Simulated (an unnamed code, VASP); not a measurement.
## TlB2: VASP beside the unnamed code

Aim: how closely do two programs agree when they are given the same cell, functional and k mesh? The cell is generated by rule, not measured, and may not be a known phase. The cell is taken from a series of runs on this material, whose earlier steps may have relaxed, scaled, displaced or heated it; both programs get it as it stands.

Program: the unnamed code. Level of theory: plane waves, with VASP 6.6.1 beside it; LDA. Results are calculated unless marked as measured.

The structure was built from a prototype and need not be the compound's stable phase.

### Step 1. The starting structure

Symmetry: P6/mmm, No. 191, hexagonal system. The conventional cell has a = 3.084 Å, b = 3.084 Å, c = 4.727 Å, α = 90.00°, β = 90.00°, γ = 120.00°. Tl has 12 B at 2.96 Å and 6 Tl at 3.08 Å nearest. Nearest to B lie 3 B at 1.78 Å and 6 Tl at 2.96 Å. Farther neighbours are not listed.

### Step 2. VASP: relaxation of cell and atoms, LDA

The relaxed volume is the usual yardstick between codes: in a stiff, nearly cubic crystal its relative difference is about their pressure difference at one cell divided by the bulk modulus.

Lines of VASP's logs that name or quote its potential files are left out.

The input, INCAR:

```
SYSTEM = TlB2
PREC = Accurate
ENCUT = 600
EDIFF = 1E-6
ISMEAR = 1
SIGMA = 0.15
LREAL = .False.
LASPH = .True.
NELM = 80
ALGO = Fast
ISIF = 3
LWAVE = .False.
LCHARG = .False.
IBRION = 2
NSW = 80
EDIFFG = -0.001
```

The input, POSCAR:

```
TlB2
1.0
    3.0837849438      0.0000000000      0.0000000000
   -1.5418924719      2.6706361011      0.0000000000
    0.0000000000      0.0000000000      4.7269020422
Tl B
1 2
Direct
    0.0000000000      0.0000000000      0.0000000000
    0.3333333333      0.6666666667      0.5000000000
    0.6666666667      0.3333333333      0.5000000000
```

The input, KPOINTS:

```
regular mesh
0
Gamma
  15 15 8
  0 0 0
```

PAW data sets: Tl_d and B (LDA family, release 64).

Launch:

```console
$ mpirun -np 1 vasp_std > vasp.out
```

Numbers of over 12 decimals in the logs are rounded to 6 here.

Log:

```text
[banner, memory and clock lines left out]
POSCAR found type information on POSCAR TlB
 POSCAR found :  2 types and       3 ions
 LDA part: xc-table for (Slater(with rela. corr.)+CA(PZ))
 , standard interpolation
 POSCAR, INCAR and KPOINTS ok, starting setup
 FFT: planning ... GRIDC
 FFT: planning ... GRID_SOFT
 FFT: planning ... GRID
 WAVECAR not read
 entering main loop
N       E                     dE             d eps       ncg     rms          rms(c)
DAV:   1     0.759967861222E+02    0.75997E+02   -0.10377E+04  3574   0.147E+03
DAV:   2    -0.162496910180E+02   -0.92246E+02   -0.89233E+02  4135   0.281E+02
DAV:   3    -0.181452151106E+02   -0.18955E+01   -0.18777E+01  4345   0.372E+01
DAV:   4    -0.181534695695E+02   -0.82545E-02   -0.82517E-02  3970   0.276E+00
DAV:   5    -0.181535330556E+02   -0.63486E-04   -0.63484E-04  4315   0.245E-01    0.740E+00
RMM:   6    -0.157426454646E+02    0.24109E+01   -0.31222E+00  3510   0.978E+00    0.535E+00
RMM:   7    -0.156791025429E+02    0.63543E-01   -0.66730E-01  3510   0.357E+00    0.362E+00
RMM:   8    -0.157015937177E+02   -0.22491E-01   -0.19214E-01  3510   0.290E+00    0.906E-01
RMM:   9    -0.156625106956E+02    0.39083E-01   -0.79624E-02  3510   0.151E+00    0.131E-01
RMM:  10    -0.156622006598E+02    0.31004E-03   -0.48633E-03  3511   0.469E-01    0.142E-01
RMM:  11    -0.156619398317E+02    0.26083E-03   -0.52536E-04  3510   0.154E-01    0.187E-02
RMM:  12    -0.156619443076E+02   -0.44758E-05   -0.72039E-05  3315   0.578E-02    0.119E-02
RMM:  13    -0.156619435302E+02    0.77739E-06   -0.22812E-05  2819   0.234E-02    0.127E-03
RMM:  14    -0.156619439831E+02   -0.45295E-06   -0.46412E-06  2552   0.116E-02
   1 F= -.15661944E+02 E0= -.15661424E+02  d E =-.156619E+02
[... from here on, the cycles between the ionic steps are left out ...]
   2 F= -.15661963E+02 E0= -.15661435E+02  d E =-.190165E-04
   3 F= -.15661971E+02 E0= -.15661444E+02  d E =-.266580E-04
   4 F= -.15661971E+02 E0= -.15661445E+02  d E =-.265274E-04
   5 F= -.15661963E+02 E0= -.15661438E+02  d E =-.187449E-04
   6 F= -.15661970E+02 E0= -.15661445E+02  d E =-.259324E-04
   7 F= -.15661970E+02 E0= -.15661444E+02  d E =-.263753E-04
   8 F= -.15661973E+02 E0= -.15661441E+02  d E =-.237544E-05
   9 F= -.15661976E+02 E0= -.15661431E+02  d E =-.608576E-05
  10 F= -.15661978E+02 E0= -.15661429E+02  d E =-.185422E-05
  11 F= -.15661979E+02 E0= -.15661417E+02  d E =-.254962E-05
  12 F= -.15661979E+02 E0= -.15661420E+02  d E =-.291839E-05
       N       E                     dE             d eps       ncg     rms          rms(c)
DAV:   1    -0.156619907452E+02   -0.11111E-04   -0.24267E-04  4020   0.168E-01    0.172E-02
RMM:   2    -0.156619810460E+02    0.96992E-05   -0.18637E-05  3360   0.383E-02    0.838E-03
RMM:   3    -0.156619795096E+02    0.15364E-05   -0.34682E-06  2636   0.179E-02    0.614E-03
RMM:   4    -0.156619793237E+02    0.18590E-06   -0.43775E-07  1824   0.671E-03
  13 F= -.15661979E+02 E0= -.15661425E+02  d E =-.287954E-05
[... lines that VASP prints between these steps are left out, but for these:]
 ZBRENT: interpolating
 ZBRENT: bisectioning
 ZBRENT: interpolating
 ZBRENT: interpolating
 ZBRENT: accuracy reached
 ZBRENT: can't locate minimum, use default step
 ZBRENT: interpolating
 ZBRENT: bisectioning
 reached required accuracy - stopping structural energy minimisation
```

From OUTCAR (step 2):

```text
 ion  position               nearest neighbor table
   1  0.000  0.000  0.000-   2 2.96   3 2.96   2 2.96   3 2.96   2 2.96   2 2.96   3 2.96   3 2.96
                             3 2.96   3 2.96   2 2.96   2 2.96
   2  0.333  0.667  0.500-   3 1.78   3 1.78   3 1.78   1 2.96   1 2.96   1 2.96   1 2.96   1 2.96
                             1 2.96
   3  0.667  0.333  0.500-   2 1.78   2 1.78   2 1.78   1 2.96   1 2.96   1 2.96   1 2.96   1 2.96
                             1 2.96

----------------------------------------------------------------------------------------

  volume of cell :      38.9292

  direct lattice vectors                    reciprocal lattice vectors
     3.083784944  0.000000000  0.000000000     0.324276828  0.187221314  0.000000000
    -1.541892472  2.670636101  0.000000000     0.000000000  0.374442628  0.000000000
     0.000000000  0.000000000  4.726902042     0.000000000  0.000000000  0.211555050

 Following reciprocal coordinates:
            Coordinates               Weight
  0.000000  0.000000  0.000000      1.000000
  0.066667 -0.000000  0.000000      6.000000
  0.133333 -0.000000  0.000000      6.000000
  0.200000 -0.000000  0.000000      6.000000
  0.266667 -0.000000  0.000000      6.000000
  0.333333  0.000000  0.000000      6.000000
  0.400000 -0.000000  0.000000      6.000000
  0.466667 -0.000000  0.000000      6.000000
  0.066667  0.066667  0.000000      6.000000
  0.133333  0.066667  0.000000     12.000000
  0.200000  0.066667  0.000000     12.000000
  0.266667  0.066667  0.000000     12.000000
  0.333333  0.066667  0.000000     12.000000
  0.400000  0.066667  0.000000     12.000000
  0.466667  0.066667  0.000000      6.000000
  0.133333  0.133333  0.000000      6.000000
  0.200000  0.133333  0.000000     12.000000
  0.266667  0.133333  0.000000     12.000000
  0.333333  0.133333  0.000000     12.000000
  0.400000  0.133333  0.000000     12.000000
[...]
5      -4.1792      2.00000
      6      -3.9629      2.00000
      7       1.8643      2.00000
      8       2.9399      2.00000
      9       6.2706      2.00000
     10       7.0335      1.53954
     11      13.8151      0.00000
     12      14.4889      0.00000
     13      15.6277      0.00000

 k-point    11 :       0.2000    0.0667    0.0000
  band No.  band energies     occupation
      1      -4.9520      2.00000
      2      -4.6147      2.00000
      3      -4.3408      2.00000
      4      -4.3338      2.00000
      5      -3.9982      2.00000
      6      -3.8390      2.00000
      7       2.2244      2.00000
      8       3.6260      2.00000
      9       5.0886      2.00000
     10       6.4698      2.00000
     11      12.9185      0.00000
     12      13.2564      0.00000
     13      15.0410      0.00000

 k-point    12 :       0.2667    0.0667    0.0000
  band No.  band energies     occupation
      1      -5.0627      2.00000
      2      -4.4950      2.00000
      3      -4.4341      2.00000
      4      -4.0727      2.00000
      5      -4.0350      2.00000
      6      -3.1308      2.00000
      7       2.6733      2.00000
      8       3.9069      2.00000
      9       4.4792      2.00000
     10       5.9907      2.00000
     11      11.3295      0.00000
     12      11.9045      0.00000
     13      14.2907      0.00000

 k-point    13 :       0.3333    0.0667    0.0000
  band No.  band energies     occupation
      1      -5.1606      2.00000
      2      -4.6191      2.00000
      3      -4.2689      2.00000
      4      -4.0670      2.00000
      5      -3.8636      2.00000
      6      -2.2535      2.00000
      7       2.2799      2.00000
      8       3.7730      2.00000
      9       5.4744      2.00000
     10       5.6384      2.00000
     11       9.4974     -0.00000
     12      10.5145      0.00000
     13      13.8885      0.00000

 [... further k-points ...]

------------------------ aborting loop because EDIFF is reached ----------------------------------------

  FORCE on cell =-STRESS in cart. coord.  units (eV):
  Direction    XX          YY          ZZ          XY          YZ          ZX
  --------------------------------------------------------------------------------------
  augment    99.43949    99.43949   100.72143     0.00000     0.00000     0.00000
  -------------------------------------------------------------------------------------
  Total        0.0024872      0.0024872     -0.0022823      0.0000000      0.0000000      0.0000000
  in kB        0.1023131      0.1023131     -0.0938856      0.0000000      0.0000000      0.0000000
  external PRESSURE =       0.0369135 kB  Pullay stress =       0.0000000 kB

 VOLUME and BASIS-vectors are now :
 -----------------------------------------------------------------------------
  energy-cutoff  :      600.00
  volume of cell :       38.95
      direct lattice vectors                 reciprocal lattice vectors
     3.085797068  0.000000000  0.000000000     0.324065380  0.187099235 -0.000000000
    -1.542898534  2.672378651 -0.000000000    -0.000000000  0.374198469  0.000000000
     0.000000000 -0.000000000  4.723066833    -0.000000000 -0.000000000  0.211726837

 POSITION                                       TOTAL-FORCE (eV/Angst)
 -----------------------------------------------------------------------------------
      0.00000      0.00000      0.00000        -0.000000      0.000000      0.000000
     -0.00000      1.78159      2.36153         0.000000     -0.000000     -0.000000
      1.54290      0.89079      2.36153        -0.000000      0.000000      0.000000
 -----------------------------------------------------------------------------------
    total drift:                               -0.000000      0.000000      0.000000

  FREE ENERGIE OF THE ION-ELECTRON SYSTEM (eV)
  ---------------------------------------------------
  free  energy   TOTEN  =       -15.6619793237 eV

  energy  without entropy=      -15.6603158734  energy(sigma->0) =      -15.66142484

 reached required accuracy - stopping structural energy minimisation

[... 11 further parts left out ...]
```

### Step 3. The unnamed code: relaxation of cell and atoms, LDA

The unnamed code runs on its default PAW (the set named soft_2) files.

The same cell, functional (in two slightly different forms), mesh and smearing now go to the unnamed code, which takes its cutoff from its data sets.

The input, input.yaml:

```yaml
crystal:
  lattice:
    - [3.0837849438, 0.0, 0.0]
    - [-1.5418924719, 2.6706361011, 0.0]
    - [0.0, 0.0, 4.7269020422]
  atoms:
    - { symbol: Tl, position: [0.0, 0.0, 0.0] }
    - { symbol: B, position: [0.3333333333, 0.6666666667, 0.5] }
    - { symbol: B, position: [0.6666666667, 0.3333333333, 0.5] }
kpoints:
  mp_grid: { grid: [15, 15, 8] }
hamiltonian:
  xc: lda
scf:
  occupations: { method: methfessel_paxton, width: 0.15 }
output:
  forces: true
  stress: true
  eigenvalues: true
relax:
  adjacent_minimum: "off"
  f_tol: 0.001
  max_steps: 60
  cell: { stress_tol: 0.01 }
```

Launch:

```console
$ dft run input.yaml --threads 8 --pin off --max-ram 14336MiB --backend cpu --events-out ev --progress --plain --runs-dir out
```

Log:

```text
Engine: dft, aarch64-unknown-linux-gnu
Pseudopotentials: kind: paw
Pseudopotential: Tl, paw, valence charge 13, recommended cutoff 420 eV (normal), Tl.paw
Pseudopotential: B, paw, valence charge 3, recommended cutoff 420 eV (normal), B.paw
Functional definition: SPW92
  exchange = slater_x
  correlation = pw_c
Crystal: 3 atoms, lattice volume = 38.929 Å³
Basis set: ecut = 420 eV, 747 PW (Γ)
Bands: 14, of which v1, the nominal top of the filled ones, is band 10 counted from 1 (9 counted from 0)
Symmetry: 24 space group operations
Space group: P6/mmm (ITA 191), of the structure as read, at distance tolerance 3.4e-5 Å
k-points: 135 of 1800
Non-local potential: Tl, projectors of the file, l = 0: 2, l = 1: 2, l = 2: 2, l = 3: 1
Non-local potential: B, projectors of the file, l = 0: 2, l = 1: 2, l = 2: 1
PAW form: soft (Blöchl's): semilocal exchange-correlation on the pseudo side does not see the compensation charge
PAW frozen core: Tl, regenerated for the run's functional, and the local potential with it (the file was generated under x = pbe(κ = 0.804, μ = 0.219515), c = pbe(β = 0.066725))
PAW frozen core: B, regenerated for the run's functional, and the local potential with it (the file was generated under x = pbe(κ = 0.804, μ = 0.219515), c = pbe(β = 0.066725))
PAW one-centre angular grid: Tl, 590 points (default); XC on 64 Gauss nodes
PAW one-centre angular grid: B, 110 points (default); XC on 64 Gauss nodes
Initial density: superposition of atomic densities (neutral atoms: chi_scale 0, normalization atom), corrected by the library's trained network
Initial wavefunctions: pseudopotential atomic-orbital guess
Functional: x = slater, c = lda
SCF iter   1: F=—  HF=-11443.936000 eV  |F-HF|=—  |Δ(HF+E_count)|=         —  Δρ=6.49e-3  dr2=3.31e-2  ethr=1.77e-3  ⟨swp⟩=5.3  Hψ=9864  notcnv=0
preconditioner: auto → none  [metal: Δε(μ)=0.009 eV  Ē_g=13.304 eV  σ=0.150 eV  W_gap=0.05  n_scr=8 (ndim 8)  ℏωp=25.9 eV  f_vac=0.000  D(μ)=1.50/eV (n_scr^D=8)  sad-step TF]
SCF iter   2: F=—  HF=-11443.932090 eV  |F-HF|=—  |Δ(HF+E_count)|=   3.91e-3  S|Δr|=    0.00e0  Δρ=4.36e-3  dr2=2.16e-2  ethr=1.74e-4  ⟨swp⟩=1.0  Hψ=2970  notcnv=0
SCF iter   3: F=—  HF=-11443.927004 eV  |F-HF|=—  |Δ(HF+E_count)|=   5.09e-3  S|Δr|=    0.00e0  Δρ=1.80e-3  dr2=1.23e-3  ethr=1.14e-4  ⟨swp⟩=1.9  Hψ=2153  notcnv=0
SCF iter   4: F=—  HF=-11443.926664 eV  |F-HF|=—  |Δ(HF+E_count)|=   3.39e-4  S|Δr|=    0.00e0  Δρ=3.64e-4  dr2=5.06e-5  ethr=6.47e-6  ⟨swp⟩=2.1  Hψ=3039  notcnv=0
SCF iter   5: F=—  HF=-11443.926651 eV  |F-HF|=—  |Δ(HF+E_count)|=   1.32e-5  S|Δr|=    0.00e0  Δρ=4.61e-5  dr2=4.62e-7  ethr=2.66e-7  ⟨swp⟩=2.6  Hψ=3183  notcnv=0
SCF iter   6: F=-11443.926651 eV  HF=-11443.926651 eV  |F-HF|=3.02e-10  |Δ(HF+E_count)|=   3.50e-8  S|Δr|=    0.00e0  Δρ=7.29e-6  dr2=1.11e-8  ethr=5.26e-10  ⟨swp⟩=5.7  Hψ=8703  notcnv=0
SCF 1 converged in 6 iterations: F = -11443.926651 eV  dr2 = 1.11e-8
  greatest PAW one-centre occupation: 0.964 electrons in one spin orbital (limit 2), on the Tl atom at site 0 (counted from 0), in its partial waves of l = 2
relax step   1: F+E_penalty+E_count = -11443.92665107 eV  Δ(F+E_penalty+E_count) = +0.000e0 eV  max|allowed force component| = 2.467e-17 eV/Å  Δτ_max = 0.0000 Å  P = -0.034 GPa  Ω = 38.929 Å³  (6 SCF iters, dr2 threshold 1.00e-7 eV, accepted)
[...]
relax step   2: F+E_penalty+E_count = -11443.92666938 eV  Δ(F+E_penalty+E_count) = -1.831e-5 eV  max|allowed force component| = 2.467e-16 eV/Å  Δτ_max = 0.0000 Å  P = +0.014 GPa  Ω = 38.909 Å³  energy of the carried Pulay correction = +1.702e-5 eV  (4 SCF iters, dr2 threshold 3.36e-9 eV, accepted)
[...]
relax step   3: F+E_penalty+E_count = -11443.92666533 eV  Δ(F+E_penalty+E_count) = +4.053e-6 eV  max|allowed force component| = 2.961e-16 eV/Å  Δτ_max = 0.0000 Å  P = +0.001 GPa  Ω = 38.914 Å³  energy of the carried Pulay correction = +1.279e-5 eV  (4 SCF iters, dr2 threshold 7.19e-10 eV, accepted)
[...]
relax step   4: F+E_penalty+E_count = -11443.92665558 eV  Δ(F+E_penalty+E_count) = +9.748e-6 eV  max|allowed force component| = 2.776e-16 eV/Å  Δτ_max = 0.0000 Å  P = +0.001 GPa  Ω = 38.914 Å³  stress off target by 2.26e-3 GPa  SCF on the basis re-selected at this cell (its energy is not comparable with the rows above)  (4 SCF iters)
basis re-selected at this cell: Δ(F+E_penalty+E_count) = +9.748e-6 eV, ΔP = -0.000 GPa vs the last step (what re-selecting the basis moved, of the pressure what is left beyond the Pulay correction that the steps carried, after the strain that the cell walked since its last selection, with what the two solves' SCF thresholds leave and, on support functions, any second-order correction that the steps lacked; it is no m [...]
SCF converged after 4 iterations
Stability not checked: this state was not tested for a lower state beside it, because cold or Methfessel-Paxton smearing, or corrected tetrahedra, fill the levels in a way that the test cannot read (fill_not_monotonic; see scf.lower_state_search)
Free energy (F): -11443.926656 eV
Harris-Foulkes:  -11443.926656 eV  (|F-HF|=5.46e-12)
Internal energy: -11443.925272 eV  (E = F + TS)
E sigma→0 (E₀):  -11443.926310 eV
Entropy (-TS):   -0.001383 eV (-0.461 meV/atom)
Fermi energy:    10.890500 eV
--- Per-component energies (eV) ---
  E_band       = 51.012334
  E_kinetic    = 426.913223
  E_local      = -875.724340  (includes V_loc(G=0)·N_el)
  E_nonlocal   = 347.786734
  E_hartree    = 326.090359
  E_xc         = -291.951259
  E_vxc        = -218.006724  (∫ρ·V_xc dr)
  E_paw        = -10013.803295  (= ΣΔE_a)
  E_vpaw       = -282.137322  (= ΣTr[D̂ρ^β])
  E_aug_tail   = 0.000027  (compensation charges beyond the density's cutoff)
  E_ewald      = -1363.186829
  E_core_change = -0.049892  (= ΣΔE_core)
  E_smearing   = -0.001383  (= −TS)
  E_closure    = 0.000000  (closes the sum)
  Σ components = -11443.926656   (vs F -11443.926656, Δ=0.00e0)
--- Forces (eV/Å), atoms counted from 1 ---
  atom   1  Tl     0.00000000    -0.00000000     0.00000000
  atom   2  B     -0.00000000    -0.00000000    -0.00000000
  atom   3  B     -0.00000000     0.00000000     0.00000000
  max |Σ_I F_I| component: 3.70e-17 eV/Å
--- Stress (GPa, compression-positive) ---
        0.002265       0.000000       0.000000
        0.000000       0.002265       0.000000
        0.000000       0.000000      -0.001373
  P = ⅓ Tr σ = 0.0011 GPa (0.011 kbar)
--- Band table (eV; the first three rows and the last of 135) ---
  k-point 0: bands = [... 6 lower, 5.2533, 5.8716, 11.9543, 11.9543, 18.1361, 18.1361, 19.6222, 20.2790]
  k-point 1: bands = [... 6 lower, 3.9774, 7.3117, 11.9456, 11.9456, 18.2252, 18.2252, 19.5619, 19.8901]
  k-point 2: bands = [... 6 lower, 2.6223, 9.1484, 11.9248, 11.9248, 18.1353, 18.4613, 18.4613, 19.4459]
  k-point 134: bands = [... 6 lower, 5.4733, 6.1710, 7.6849, 9.5128, 9.5128, 17.1166, 17.1166, 18.9608]
--- Relaxed structure (3 steps of the walk, 3 accepted, 1 SCFs on fresh bases) ---
  F+E_penalty+E_count = -11443.92665558 eV   max|allowed force component| = 2.776e-16 eV/Å   (the final SCF, on the basis selected at the relaxed cell)
  cell:  # Å, volume = 38.9140 Å³
    - [3.083621, 0, 0]
    - [-1.541810, 2.670494, 0]
    - [0, 0, 4.725556]
  atoms:
    - { symbol: Tl, position: [0, 0, 0.0] }
    - { symbol: B, position: [0.333333, 0.666667, 0.500000] }
    - { symbol: B, position: [0.666667, 0.333333, 0.500000] }
```

The job ended after 2.6 s (8 threads of Arm Neoverse V1, shared host; peak memory 0.41 GiB).

### Step 4. Differences

Known differences besides the potentials themselves: the two LDA forms differ slightly; the cutoff is 420 eV in the unnamed code and 600 eV in VASP; VASP's log shows a relativistic correction to its local exchange, the unnamed code's none; the unnamed code adds a Pulay correction to the stress that steers its cell, VASP none. Total energies have different zeros and are not compared.

Compared:

```tsv
quantity	unnamed code	VASP	difference
volume (Å³)	38.91	38.95	-0.09 %
edge a after relaxation, in the typed setting (Å)	3.084	3.086	-0.07 %
edge c after relaxation, in the typed setting (Å)	4.726	4.723	+0.05 %
```

### Step 5. What came out

```yaml
difference_in_volume_relaxation_of_cell_and_atoms_lda: -0.088 %
```

The difference in volume is -0.088 % (relaxation of cell and atoms, LDA), within the 1.2 % picked in this series as the mark of a large difference, as far as the stopping tolerances let one tell. How closely two codes agree says nothing of how well the functional describes the real material.

[Lines on the potential files, build, host, timing and source positions are cut from VASP's logs without a mark.]

[Logs are printed without paths, hosts, clocks, repeated set-up lines and the standing remarks that a program may print on its own settings, such as how far it seeks lower states.]

[Hosts, paths, dates, database ids (printed as entryN), source tags and the programs' standing remarks are cut or masked in the printed files.]

[VASP runs that did not converge can be left out without a line of their own.]
